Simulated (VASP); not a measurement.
All values below come from PBE GGA, VASP's PBE PAW potentials (set 64) (plane waves; VASP).

Input for VASP

POSCAR:
```
KF
1
    0.0000000000     2.5709050000     2.5709050000
    2.5709050000     0.0000000000     2.5709050000
    2.5709050000     2.5709050000     0.0000000000
K F
1 1
Direct
  0.0000000000   0.0000000000   0.0000000000
  0.5000000000   0.5000000000   0.5000000000
```

File KPOINTS:
```
Automatic mesh
0
Gamma
6 6 6
0 0 0
```

### INCAR
```
! general
SYSTEM = KF
PREC   = Accurate
ENCUT  = 400
LREAL  = F
LASPH  = T

! electronic loop
EDIFF  = 1E-6   ! SCF stop (eV)
NELM   = 100   ! most electronic steps
ALGO   = Normal   ! blocked Davidson

! smearing
ISMEAR = -1   ! Fermi-Dirac
SIGMA  = 0.02

! functional
GGA    = PE   ! PBE

! ions
ISIF   = 2   ! forces and stress, cell fixed

! output
LWAVE  = F
LCHARG = F
```

POTCAR, in this order: K_sv F (PBE.64 set). Program: vasp_std.

At this cut-off the stress carries a Pulay error, which pulls relaxed volumes low.

**Question.** What does the run give for the energy per atom (σ→0), pressure, band gap (on the k-mesh)?

**Answer.** 
```yaml
energy per atom (σ→0): -4.102 eV/atom
band gap (on the k-mesh): 6.84 eV
pressure: 17.3 kbar
```

OSZICAR:
```
...
DAV:   7    -0.820548174171E+01    0.22668E-01   -0.11139E-01   512   0.305E+00    0.281E+00
DAV:   8    -0.820285599915E+01    0.26257E-02   -0.47674E-02   404   0.257E+00    0.195E-01
DAV:   9    -0.820407693682E+01   -0.12209E-02   -0.63786E-03   508   0.654E-01    0.122E-01
DAV:  10    -0.820464039592E+01   -0.56346E-03   -0.10183E-03   416   0.331E-01    0.493E-02
DAV:  11    -0.820470020480E+01   -0.59809E-04   -0.35060E-04   412   0.161E-01    0.180E-02
DAV:  12    -0.820469403341E+01    0.61714E-05   -0.52669E-05   484   0.644E-02    0.630E-03
DAV:  13    -0.820469363657E+01    0.39684E-06   -0.45681E-06   428   0.217E-02
   1 F= -.82046936E+01 E0= -.82046936E+01  d E =-.188701E-10
```

The structure is a typed KF crystal. Its lattice was scaled by 0.98 before the run, which makes the volume 5.9 % smaller than the typed cell's. The run holds this compressed cell fixed.
